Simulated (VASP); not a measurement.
Here is the system:

```yaml
crystal:
  lattice:
    - [4.83140, 0.00000, 0.00000]
    - [-2.41570, 4.18412, 0.00000]
    - [0.00000, 0.00000, 8.15887]
  atoms:
    - { symbol: Ba, position: [0.00000, 0.00000, 0.00000] }
    - { symbol: Cd, position: [0.66667, 0.33333, 0.63284] }
    - { symbol: Cd, position: [0.33333, 0.66667, 0.36716] }
    - { symbol: Sb, position: [0.66667, 0.33333, 0.26539] }
    - { symbol: Sb, position: [0.33333, 0.66667, 0.73461] }
```

All values below come from PBE GGA, VASP's PBE PAW potentials (set 64) (plane waves; VASP). Run with 400 eV cut-off, 7×7×4 Γ-centred mesh, Gaussian smearing of 0.50 eV, potentials Ba_sv Cd Sb.

Question: Give the force on each atom (eV/Å).

Answer: 
```
atom     Fx     Fy      Fz
----  -----  -----  ------
Ba1   0.000  0.000   0.000
Cd2   0.000  0.000   0.007
Cd3   0.000  0.000  -0.007
Sb4   0.000  0.000  -0.089
Sb5   0.000  0.000   0.089
```

Question: Give the stress tensor in GPa (positive for a compressed cell).

Answer: 
```
0.74  0.00  0.00
0.00  0.74  0.00
0.00  0.00  0.26
```
The pressure is its mean diagonal, 0.58 GPa.

The structure comes from a computed database's BaCd2Sb2 entry (P-3m1); how it stands against other phases isn't given here. The cell was not relaxed at this level. The run is one of a series of settings (ISMEAR = 0, SIGMA = 0.5 against the base run), some of them coarse on purpose.
